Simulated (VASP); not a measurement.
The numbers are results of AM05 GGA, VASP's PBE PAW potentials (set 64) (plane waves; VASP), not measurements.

The input files of a VASP run:

**KPOINTS**
```
Regular mesh
0
Gamma
  10 10 7
```

### POSCAR
```
PtTe2
1
    2.0209210601    -3.5003375737     0.0000000000
    2.0209210601     3.5003375737    -0.0000000000
   -0.0000000000     0.0000000000     5.1255375089
Te Pt
2 1
Direct
  0.3333330000   0.6666670000   0.2612116151
  0.6666670000   0.3333330000   0.7387883849
  0.0000000000   0.0000000000   0.0000000000
```

### INCAR
```
SYSTEM = PtTe2
PREC = Accurate
ENCUT = 520
EDIFF = 1E-7
NELM = 100
ALGO = Normal
LREAL = .FALSE.
LASPH = .TRUE.
ISMEAR = -5
GGA = AM
LMAXMIX = 6
LWAVE = .FALSE.
LCHARG = .TRUE.
LORBIT = 11
NEDOS = 601
ISIF = 2
LEFG = .TRUE.
```

POTCAR, in this order: Te Pt (PBE.64 set). Program: vasp_std.

Unless said otherwise, spin-orbit coupling is left out, though it shifts the bands of the heavy elements here.

Question: Predict the energy per atom (σ→0), band gap (on the k-mesh).

Answer: 
The energy per atom (σ→0) is -4.781 eV/atom and the band gap (on the k-mesh) is none (metal, semimetal or under 0.01 eV).

**OSZICAR**
```
...
DAV:  11    -0.143426747360E+02   -0.59054E-04   -0.19372E-04  2883   0.125E-01    0.378E-02
DAV:  12    -0.143426669551E+02    0.77808E-05   -0.16109E-05  2575   0.290E-02    0.314E-02
DAV:  13    -0.143426571270E+02    0.98281E-05   -0.42529E-06  2715   0.144E-02    0.781E-03
DAV:  14    -0.143426469226E+02    0.10204E-04   -0.19912E-06  2904   0.127E-02    0.217E-03
DAV:  15    -0.143426464317E+02    0.49092E-06   -0.22102E-07  2437   0.335E-03    0.165E-03
DAV:  16    -0.143426462377E+02    0.19396E-06   -0.60970E-09  1382   0.668E-04    0.985E-04
DAV:  17    -0.143426463245E+02   -0.86756E-07   -0.12446E-09  1270   0.274E-04
   1 F= -.14342646E+02 E0= -.14342646E+02  d E =0.000000E+00
```

The compound is PtTe2 in the 1T layered structure. It was relaxed first.
